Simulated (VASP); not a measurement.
Method: PBE0 hybrid, VASP's PBE PAW potentials (set 64) (plane waves; VASP).

The input files of a VASP run:

### KPOINTS
```
Automatic mesh
0
Gamma
8 8 8
0 0 0
```

### POSCAR
```
YN
1
    0.0000000000     2.4767258797     2.4767258797
    2.4767258797     0.0000000000     2.4767258797
    2.4767258797     2.4767258797     0.0000000000
Y N
1 1
Direct
  0.0000000000   0.0000000000   0.0000000000
  0.5000000000   0.5000000000   0.5000000000
```

**INCAR**
```
ISIF = 2   # forces and stress, cell fixed
NELM = 60   # most electronic steps
PRECFOCK = Fast
GGA = PE
PREC = Accurate
HFRCUT = -1
EDIFF = 1E-6
AEXX = 0.25
LHFCALC = T
SYSTEM = YN
LASPH = T
LWAVE = F
LREAL = F
SIGMA = 0.05   # width (eV)
ISMEAR = 0   # Gaussian
LMAXMIX = 4   # l cut-off of mixed one-centre charges
ISYM = 3
ALGO = Normal
ENCUT = 520   # plane-wave cut-off (eV)
LCHARG = F
```

POTCAR, in this order: Y_sv N (PBE.64 set). Program: vasp_std. Read from the step before: WAVECAR.

What VASP printed:

OSZICAR:
```
       N       E                     dE             d eps       ncg     rms          rms(c)
DAV:   1    -0.226815046763E+02   -0.22682E+02   -0.40556E-01   696   0.549E+00    0.144E+00
DAV:   2    -0.226848710677E+02   -0.33664E-02   -0.25238E-02   832   0.169E+00    0.121E+00
DAV:   3    -0.226822342414E+02    0.26368E-02   -0.85964E-03   808   0.779E-01    0.111E+00
DAV:   4    -0.226819206839E+02    0.31356E-03   -0.13393E-03  1016   0.307E-01    0.763E-01
DAV:   5    -0.226816412279E+02    0.27946E-03   -0.50604E-04   816   0.174E-01    0.419E-01
DAV:   6    -0.226816122830E+02    0.28945E-04   -0.10302E-04   820   0.829E-02    0.229E-01
DAV:   7    -0.226815926890E+02    0.19594E-04   -0.15503E-05  1032   0.347E-02    0.143E-01
DAV:   8    -0.226815894366E+02    0.32524E-05   -0.78007E-06   984   0.217E-02    0.934E-02
DAV:   9    -0.226815889077E+02    0.52898E-06   -0.15339E-06   580   0.131E-02
   1 F= -.22681589E+02 E0= -.22681589E+02  d E =-.220856E-15
```

File OUTCAR:
```
------------------------ aborting loop because EDIFF is reached ----------------------------------------
  FORCE on cell =-STRESS in cart. coord.  units (eV):
  Direction    XX          YY          ZZ          XY          YZ          ZX
  --------------------------------------------------------------------------------------
  Total       -1.3536368     -1.3536368     -1.3536368      0.0000000     -0.0000000      0.0000000
  in kB      -71.3754585    -71.3754585    -71.3754585      0.0000000     -0.0000000      0.0000000
  external PRESSURE =     -71.3754585 kB  Pullay stress =       0.0000000 kB
  volume of cell :       30.39
      direct lattice vectors                 reciprocal lattice vectors
     0.000000000  2.476725880  2.476725880    -0.201879426  0.201879426  0.201879426
     2.476725880  0.000000000  2.476725880     0.201879426 -0.201879426  0.201879426
     2.476725880  2.476725880  0.000000000     0.201879426  0.201879426 -0.201879426
 POSITION                                       TOTAL-FORCE (eV/Angst)
 -----------------------------------------------------------------------------------
      0.00000      0.00000      0.00000         0.000000      0.000000      0.000000
      2.47673      2.47673      2.47673        -0.000000     -0.000000     -0.000000
 -----------------------------------------------------------------------------------
    total drift:                               -0.000000     -0.000000     -0.000000
  FREE ENERGIE OF THE ION-ELECTRON SYSTEM (eV)
  ---------------------------------------------------
  free  energy   TOTEN  =       -22.6815889077 eV

  energy  without entropy=      -22.6815889077  energy(sigma->0) =      -22.68158891

  exchange ACFDT corr.  =         0.00000000  see jH, gK, PRB 81, 115126
```
(Selected blocks of OUTCAR.)

The compound is YN in the rock salt structure. This cell is one point of a volume scan, at 1.03 of the reference volume. The cell's shape comes from a PBE relaxation.
